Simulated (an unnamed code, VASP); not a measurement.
## W2C: VASP beside the unnamed code

One calculation is typed for both programs; each brings its own data sets. How far apart do they land? The cell is taken from a series of runs on this material, whose earlier steps may have relaxed, scaled, displaced or heated it; both programs get it as it stands.

Program: the unnamed code. Level of theory: plane waves, with VASP 6.6.1 beside it; PBE. Results are calculated unless marked as measured.

## (1) Starting point

The cell holds 3 atoms: 1 C and 2 W. Its edges and angles: a = 2.931 Å, b = 2.931 Å, c = 28.600 Å, α = 90.0°, β = 90.0°, γ = 120.0°. Vacuum lies along c.

## (2) VASP: zone-centre phonons, PBE

Second derivatives magnify differences that forces hide, and they need a tight electronic threshold.

Lines of VASP's logs that name or quote its potential files are left out.

INCAR reads:

```
SYSTEM = W2C
PREC = Accurate
ENCUT = 600
EDIFF = 1E-08
NELM = 120
ISMEAR = 1
SIGMA = 0.2
LREAL = .FALSE.
ALGO = Normal
GGA = PE
NBANDS = 14
LASPH = .TRUE.
LORBIT = 11
LWAVE = .FALSE.
LCHARG = .FALSE.
ISIF = 2
IBRION = 8
GGA_COMPAT = .FALSE.
NELMDL = -8
KPAR = 2
```

POSCAR reads:

```
W2C
1.0
    2.9314068901      0.0000000000      0.0000000000
   -1.4657034450      2.5386728356      0.0000000000
    0.0000000000      0.0000000000     28.6000000000
C W
1 2
Direct
    0.0000000000      0.0000000000      0.3496503497
    0.3333333333      0.6666666667      0.3936868931
    0.6666666667      0.3333333333      0.3056138063
```

KPOINTS reads:

```
Automatic mesh
0
Gamma
18 18 1
0 0 0
```

Potentials, in the order of the species: C and W (PBE family, release 64).

Started as:

```bash
mpirun -np 2 vasp_std
```

Numbers of over 12 decimals in the logs are rounded to 6 here.

The log of the run:

```text
[banner, memory and clock lines left out]
running    2 mpi-ranks, on    1 nodes
 distrk:  each k-point on    1 cores,    2 groups
 distr:  one band on    1 cores,    1 groups

 POSCAR found type information on POSCAR C W
 POSCAR found :  2 types and       3 ions
 LDA part: xc-table for (Slater+PW92), standard interpolation
 POSCAR, INCAR and KPOINTS ok, starting setup
 FFT: planning ... GRIDC
 FFT: planning ... GRID_SOFT
 FFT: planning ... GRID
 WAVECAR not read
 entering main loop
       N       E                     dE             d eps       ncg     rms          rms(c)
DAV:   1     0.106321558752E+03    0.10632E+03   -0.55309E+03  1036   0.915E+02
DAV:   2    -0.227671990526E+02   -0.12909E+03   -0.12252E+03  1846   0.176E+02
DAV:   3    -0.362964351471E+02   -0.13529E+02   -0.13098E+02  1450   0.680E+01
DAV:   4    -0.367523596724E+02   -0.45592E+00   -0.45062E+00  1502   0.148E+01
DAV:   5    -0.367664575686E+02   -0.14098E-01   -0.14078E-01  1490   0.219E+00
DAV:   6    -0.367670692753E+02   -0.61171E-03   -0.61156E-03  1596   0.397E-01
DAV:   7    -0.367670766703E+02   -0.73950E-05   -0.73947E-05  1494   0.401E-02
DAV:   8    -0.367670770141E+02   -0.34383E-06   -0.34363E-06  1606   0.556E-03    0.369E+01
DAV:   9    -0.323713485072E+02    0.43957E+01   -0.19444E+01  1328   0.264E+01    0.131E+01
DAV:  10    -0.321449294940E+02    0.22642E+00   -0.17413E+00  1156   0.961E+00    0.621E+00
DAV:  11    -0.321090455504E+02    0.35884E-01   -0.20062E-01  1432   0.315E+00    0.684E-01
DAV:  12    -0.321011656577E+02    0.78799E-02   -0.28201E-02  1414   0.101E+00    0.236E-01
DAV:  13    -0.321003733055E+02    0.79235E-03   -0.44269E-03  1434   0.451E-01    0.994E-02
DAV:  14    -0.321003156818E+02    0.57624E-04   -0.16296E-04  1464   0.102E-01    0.577E-02
[...]
DAV:  21    -0.321005563652E+02   -0.91981E-05   -0.60807E-07  1366   0.253E-03    0.677E-04
DAV:  22    -0.321005624582E+02   -0.60930E-05   -0.16846E-07  1290   0.120E-03    0.907E-04
DAV:  23    -0.321005656145E+02   -0.31563E-05   -0.93791E-08  1148   0.745E-04    0.156E-04
DAV:  24    -0.321005665789E+02   -0.96441E-06   -0.23857E-08  1230   0.467E-04    0.872E-05
DAV:  25    -0.321005668736E+02   -0.29472E-06   -0.41277E-09  1074   0.228E-04    0.112E-04
DAV:  26    -0.321005669865E+02   -0.11291E-06   -0.19065E-09  1026   0.124E-04    0.215E-05
DAV:  27    -0.321005670244E+02   -0.37825E-07   -0.72670E-10   968   0.901E-05    0.143E-05
DAV:  28    -0.321005670318E+02   -0.74162E-08   -0.16176E-10   896   0.435E-05
   1 F= -.32100567E+02 E0= -.32101478E+02  d E =0.273235E-02
 Linear response reoptimize wavefunctions to high precision
DAV:   1    -0.321005670339E+02   -0.21130E-08   -0.39177E-11   974   0.223E-05
DAV:   2    -0.321005670339E+02    0.15461E-10    0.65732E-12   800   0.111E-05
 Linear response DOF=           4
 Linear response progress:
  Degree of freedom:   1/  4
       N       E                     dE             d eps       ncg     rms          rms(c)
RMM:   1    -0.118200207623E+00   -0.11820E+00    0.98837E-02  6297   0.208E+00
RMM:   2    -0.117958879668E+00    0.24133E-03   -0.49507E-03  4077   0.557E-01    0.273E-01
RMM:   3    -0.118275218735E+00   -0.31634E-03   -0.85673E-04  4033   0.180E-01    0.147E-01
RMM:   4    -0.119326794330E+00   -0.10516E-02   -0.78282E-04  3943   0.156E-01    0.225E-02
RMM:   5    -0.119154227627E+00    0.17257E-03   -0.38881E-05  4181   0.418E-02    0.261E-03
RMM:   6    -0.119174891234E+00   -0.20664E-04   -0.27914E-06  4583   0.820E-03    0.123E-03
RMM:   7    -0.119159630990E+00    0.15260E-04   -0.15038E-07  4240   0.303E-03    0.439E-04
RMM:   8    -0.119165844631E+00   -0.62136E-05    0.41705E-08  4349   0.111E-03    0.104E-04
RMM:   9    -0.119164829995E+00    0.10146E-05    0.66140E-08  4586   0.349E-04    0.202E-05
RMM:  10    -0.119165067809E+00   -0.23781E-06    0.16096E-08  4759   0.107E-04    0.784E-06
RMM:  11    -0.119165032530E+00    0.35279E-07    0.30188E-09  4634   0.428E-05    0.262E-06
RMM:  12    -0.119165046129E+00   -0.13599E-07   -0.12445E-09  4781   0.216E-05    0.106E-06
RMM:  13    -0.119165044381E+00    0.17480E-08   -0.40156E-10  4164   0.154E-05    0.759E-07
 first order change of Fermi-energy   0.10702E-02
 force on displaced ion       1 direction 1 : -17.218   0.000   0.000
 Linear response progress:
  Degree of freedom:   2/  4
       N       E                     dE             d eps       ncg     rms          rms(c)
RMM:   1    -0.140504569118E+00   -0.14050E+00    0.19043E-01  2485   0.223E+00
RMM:   2    -0.144383367761E+00   -0.38788E-02   -0.48685E-03  1670   0.564E-01    0.599E-01
RMM:   3    -0.145044642966E+00   -0.66128E-03   -0.26700E-03  1686   0.294E-01    0.451E-01
RMM:   4    -0.148564003398E+00   -0.35194E-02   -0.53576E-03  1991   0.325E-01    0.270E-01
RMM:   5    -0.145242972394E+00    0.33210E-02   -0.25662E-03  1780   0.249E-01    0.263E-02
RMM:   6    -0.145031133315E+00    0.21184E-03   -0.98097E-05  1700   0.546E-02    0.117E-02
RMM:   7    -0.145016602032E+00    0.14531E-04   -0.52577E-06  1846   0.117E-02    0.334E-03
RMM:   8    -0.145002712978E+00    0.13889E-04   -0.32496E-07  1772   0.311E-03    0.118E-03
RMM:   9    -0.145001388489E+00    0.13245E-05   -0.80398E-08  1844   0.868E-04    0.271E-04
RMM:  10    -0.145001871543E+00   -0.48305E-06    0.19097E-07  1790   0.320E-04    0.751E-05
RMM:  11    -0.145001998118E+00   -0.12658E-06    0.12324E-07  1865   0.137E-04    0.328E-05
RMM:  12    -0.145001890162E+00    0.10796E-06    0.82455E-08  1864   0.881E-05    0.148E-05
RMM:  13    -0.145001833704E+00    0.56458E-07    0.40413E-08  1901   0.101E-04    0.237E-05
RMM:  14    -0.145001924801E+00   -0.91097E-07    0.72871E-08  1852   0.546E-05    0.602E-06
RMM:  15    -0.145001908375E+00    0.16426E-07    0.21990E-08  1873   0.396E-05    0.350E-06
RMM:  16    -0.145001907045E+00    0.13299E-08    0.55236E-09  1842   0.207E-05    0.197E-06
 first order change of Fermi-energy  -0.36615E-02
 force on displaced ion       1 direction 3 :   0.000  -0.000 -21.659
 Linear response progress:
  Degree of freedom:   3/  4
       N       E                     dE             d eps       ncg     rms          rms(c)
RMM:   1    -0.110996962946E+00   -0.11100E+00   -0.99586E-02  8164   0.194E+00
RMM:   2    -0.108769798310E+00    0.22272E-02   -0.35807E-03  7047   0.377E-01    0.207E-01
RMM:   3    -0.107838216703E+00    0.93158E-03   -0.51704E-04  7454   0.128E-01    0.124E-01
RMM:   4    -0.107327862422E+00    0.51035E-03   -0.54668E-04  7303   0.141E-01    0.175E-02
RMM:   5    -0.107355245946E+00   -0.27384E-04   -0.13424E-05  8197   0.200E-02    0.340E-03
RMM:   6    -0.107358227685E+00   -0.29817E-05   -0.10142E-06  7989   0.464E-03    0.106E-03
RMM:   7    -0.107357555426E+00    0.67226E-06   -0.56974E-08  8323   0.154E-03    0.832E-04
RMM:   8    -0.107355718978E+00    0.18364E-05   -0.14331E-07  7969   0.781E-04    0.159E-04
RMM:   9    -0.107355005486E+00    0.71349E-06    0.45656E-08  8516   0.272E-04    0.424E-05
RMM:  10    -0.107354980435E+00    0.25051E-07   -0.87243E-09  8252   0.113E-04    0.106E-05
RMM:  11    -0.107355002820E+00   -0.22385E-07    0.23513E-08  8874   0.480E-05    0.490E-06
RMM:  12    -0.107355014903E+00   -0.12083E-07    0.92506E-09  8107   0.310E-05    0.184E-06
RMM:  13    -0.107355016282E+00   -0.13797E-08    0.54151E-09  8470   0.238E-05    0.517E-07
 first order change of Fermi-energy   0.14299E-03
 force on displaced ion       2 direction 1 :  -7.549   0.001  -0.001
 Linear response progress:
  Degree of freedom:   4/  4
       N       E                     dE             d eps       ncg     rms          rms(c)
RMM:   1    -0.159611153632E+00   -0.15961E+00   -0.10446E-01  1820   0.193E+00
RMM:   2    -0.156633166390E+00    0.29780E-02   -0.42507E-03  1619   0.406E-01    0.536E-01
RMM:   3    -0.156322773648E+00    0.31039E-03   -0.75694E-04  1740   0.146E-01    0.301E-01
RMM:   4    -0.156795903557E+00   -0.47313E-03   -0.70554E-04  1844   0.153E-01    0.138E-01
RMM:   5    -0.156384200686E+00    0.41170E-03   -0.37271E-04  1778   0.920E-02    0.429E-02
RMM:   6    -0.156386247291E+00   -0.20466E-05   -0.20560E-05  1647   0.255E-02    0.840E-03
RMM:   7    -0.156357438016E+00    0.28809E-04   -0.33369E-06  1744   0.119E-02    0.246E-03
RMM:   8    -0.156357705927E+00   -0.26791E-06   -0.16596E-07  1826   0.206E-03    0.132E-03
RMM:   9    -0.156357839640E+00   -0.13371E-06   -0.52269E-08  1753   0.126E-03    0.275E-04
RMM:  10    -0.156358392231E+00   -0.55259E-06   -0.50578E-09  1836   0.480E-04    0.105E-04
RMM:  11    -0.156359217002E+00   -0.82477E-06   -0.93866E-09  1842   0.272E-04    0.922E-05
RMM:  12    -0.156360841161E+00   -0.16242E-05   -0.33802E-08  1893   0.274E-04    0.477E-05
RMM:  13    -0.156361246082E+00   -0.40492E-06    0.70977E-08  1910   0.119E-04    0.306E-05
RMM:  14    -0.156361599085E+00   -0.35300E-06   -0.12990E-07  1941   0.137E-04    0.112E-05
RMM:  15    -0.156361555482E+00    0.43603E-07   -0.87350E-08  1950   0.811E-05    0.109E-05
RMM:  16    -0.156361599527E+00   -0.44045E-07   -0.34676E-08  1914   0.544E-05    0.367E-06
RMM:  17    -0.156361614099E+00   -0.14571E-07   -0.64380E-08  1918   0.402E-05    0.224E-06
RMM:  18    -0.156361615595E+00   -0.14959E-08   -0.20625E-08  1878   0.292E-05    0.129E-06
 first order change of Fermi-energy  -0.64805E+00
 force on displaced ion       2 direction 3 :   0.000  -0.000 -12.071
 Linear response finished
```

From OUTCAR (step 2):

```text
ion  position               nearest neighbor table
   1  0.000  0.000  0.350-   3 2.11   2 2.11   3 2.11   2 2.11   3 2.11   2 2.11
   2  0.333  0.667  0.394-   1 2.11   1 2.11   1 2.11   3 3.03   3 3.03   3 3.03
   3  0.667  0.333  0.306-   1 2.11   1 2.11   1 2.11   2 3.03   2 3.03   2 3.03

  LATTYP: Found a hexagonal cell.
 ALAT       =     2.9314068901
 C/A-ratio  =     9.7564074426

 Subroutine GETGRP returns: Found 12 space group operations
 (whereof  6 operations were pure point group operations)

The static configuration has the point symmetry C_3v.
 The point group associated with its full space group is D_3d.

 Found     37 irreducible k-points:

   k-points           NKPTS =     37   k-points in BZ     NKDIM =     37   number of bands    NBANDS=     14

   dimension x,y,z NGX =    24 NGY =   24 NGZ =  240
   dimension x,y,z NGXF=    48 NGYF=   48 NGZF=  480

   ENCUT  =  600.0 eV  44.10 Ry    6.64 a.u.   5.85  5.85 57.12*2*pi/ulx,y,z

   NELECT =      16.0000    total number of electrons

 k-points in reciprocal lattice and weights: Automatic mesh
   0.00000000  0.00000000  0.00000000       0.003
   0.05555556  0.00000000  0.00000000       0.019
   0.11111111  0.00000000  0.00000000       0.019
   0.16666667  0.00000000  0.00000000       0.019
   0.22222222  0.00000000  0.00000000       0.019
   0.27777778  0.00000000  0.00000000       0.019
   0.33333333 -0.00000000  0.00000000       0.019
   0.38888889  0.00000000  0.00000000       0.019
   0.44444444  0.00000000  0.00000000       0.019
[...]
0.33333333  0.27777778  0.00000000       0.037
   0.33333333  0.33333333  0.00000000       0.006

 average (electrostatic) potential at core
       1 -58.5645       2 -48.8906       3 -48.8906

  Total       -1.0212110     -1.0212110     -0.1006831     -0.0000000      0.0000000      0.0000000
  in kB       -7.6873594     -7.6873594     -0.7579111     -0.0000000      0.0000000      0.0000000
  external PRESSURE =      -5.3775433 kB  Pullay stress =       0.0000000 kB

  energy-cutoff  :      600.00
  volume of cell :      212.84
      direct lattice vectors                 reciprocal lattice vectors
     2.931406890  0.000000000  0.000000000     0.341133127  0.196953303  0.000000000
    -1.465703445  2.538672836  0.000000000     0.000000000  0.393906606  0.000000000
     0.000000000  0.000000000 28.600000000     0.000000000  0.000000000  0.034965035

 POSITION                                       TOTAL-FORCE (eV/Angst)
 -----------------------------------------------------------------------------------
      0.00000      0.00000     10.00000         0.000000      0.000000     -0.000000
     -0.00000      1.69245     11.25945         0.000000     -0.000000     -0.030659
      1.46570      0.84622      8.74055        -0.000000     -0.000000      0.030659
 -----------------------------------------------------------------------------------
    total drift:                                0.000000     -0.000000     -0.000006

 Eigenvectors and eigenvalues of the dynamical matrix
 ----------------------------------------------------

   1 f  =   21.333389 THz   134.041639 2PiTHz  711.605272 cm-1    88.227769 meV
             X         Y         Z           dx          dy          dz
      0.000000  0.000000 10.000000    -0.000000   -0.000000    0.984064
     -0.000000  1.692449 11.259445     0.000000    0.000000   -0.125734
      1.465703  0.846224  8.740555     0.000000    0.000000   -0.125734

   2 f  =   19.020714 THz   119.510668 2PiTHz  634.462709 cm-1    78.663315 meV
             X         Y         Z           dx          dy          dz
      0.000000  0.000000 10.000000    -0.918397   -0.353451   -0.000000
     -0.000000  1.692449 11.259445     0.117346    0.045162   -0.000000
      1.465703  0.846224  8.740555     0.117346    0.045162    0.000000

   3 f  =   19.020714 THz   119.510668 2PiTHz  634.462709 cm-1    78.663315 meV
             X         Y         Z           dx          dy          dz
      0.000000  0.000000 10.000000    -0.353451    0.918397    0.000000
     -0.000000  1.692449 11.259445     0.045162   -0.117346   -0.000000
      1.465703  0.846224  8.740555     0.045162   -0.117346   -0.000000

   4 f  =    4.207510 THz    26.436566 2PiTHz  140.347433 cm-1    17.400856 meV
             X         Y         Z           dx          dy          dz
      0.000000  0.000000 10.000000     0.000000    0.000000   -0.000000
     -0.000000  1.692449 11.259445    -0.000000   -0.000000   -0.707107
      1.465703  0.846224  8.740555     0.000000    0.000000    0.707107

   5 f  =    2.937654 THz    18.457824 2PiTHz   97.989586 cm-1    12.149155 meV
             X         Y         Z           dx          dy          dz
      0.000000  0.000000 10.000000     0.000000    0.000000    0.000000
     -0.000000  1.692449 11.259445     0.659899    0.254033   -0.000000
      1.465703  0.846224  8.740555    -0.659899   -0.254033    0.000000

   6 f  =    2.937654 THz    18.457824 2PiTHz   97.989586 cm-1    12.149155 meV
             X         Y         Z           dx          dy          dz
      0.000000  0.000000 10.000000     0.000000    0.000000    0.000000
     -0.000000  1.692449 11.259445     0.254033   -0.659899    0.000000
      1.465703  0.846224  8.740555    -0.254033    0.659899   -0.000000

   7 f/i=    0.000680 THz     0.004270 2PiTHz    0.022667 cm-1     0.002810 meV
             X         Y         Z           dx          dy          dz
      0.000000  0.000000 10.000000    -0.154926   -0.087278   -0.000000
     -0.000000  1.692449 11.259445    -0.606254   -0.341536   -0.000000
      1.465703  0.846224  8.740555    -0.606254   -0.341536   -0.000000

   8 f/i=    0.000680 THz     0.004270 2PiTHz    0.022667 cm-1     0.002810 meV
             X         Y         Z           dx          dy          dz
      0.000000  0.000000 10.000000     0.087278   -0.154926   -0.000000
     -0.000000  1.692449 11.259445     0.341536   -0.606254   -0.000000
      1.465703  0.846224  8.740555     0.341536   -0.606254   -0.000000

   9 f/i=    0.000858 THz     0.005392 2PiTHz    0.028623 cm-1     0.003549 meV
             X         Y         Z           dx          dy          dz
      0.000000  0.000000 10.000000    -0.000000    0.000000   -0.177814
     -0.000000  1.692449 11.259445    -0.000000    0.000000   -0.695838
      1.465703  0.846224  8.740555    -0.000000    0.000000   -0.695838

 ELASTIC MODULI CONTR FROM IONIC RELAXATION (kBar)
 Direction    XX          YY          ZZ          XY          YZ          ZX
 --------------------------------------------------------------------------------
 XX        -727.3719   -597.4716   -460.2724     -0.0000     61.0818      0.0000
 YY        -597.4716   -727.3719   -460.2724     -0.0000    -61.0818     -0.0000
 ZZ        -460.2724   -460.2724   -319.8124     -0.0000      0.0000      0.0000
 XY          -0.0000     -0.0000     -0.0000    -64.9501     -0.0000     87.1898
 YZ          61.0818    -61.0818      0.0000     -0.0000    -57.4438     -0.0000
 ZX           0.0000     -0.0000      0.0000     87.1898     -0.0000   -117.0446
 --------------------------------------------------------------------------------
```

The data set W keeps the semicore shell frozen, which is cheaper and a little less accurate.

[end of part 1 of 2]

[Lines on the potential files, build, host, timing and source positions are cut from VASP's logs without a mark.]

[Logs are printed without paths, hosts, clocks, repeated set-up lines and the standing remarks that a program may print on its own settings, such as how far it seeks lower states.]

[Hosts, paths, dates, database ids (printed as entryN), source tags and the programs' standing remarks are cut or masked in the printed files.]

[VASP runs that did not converge can be left out without a line of their own.]
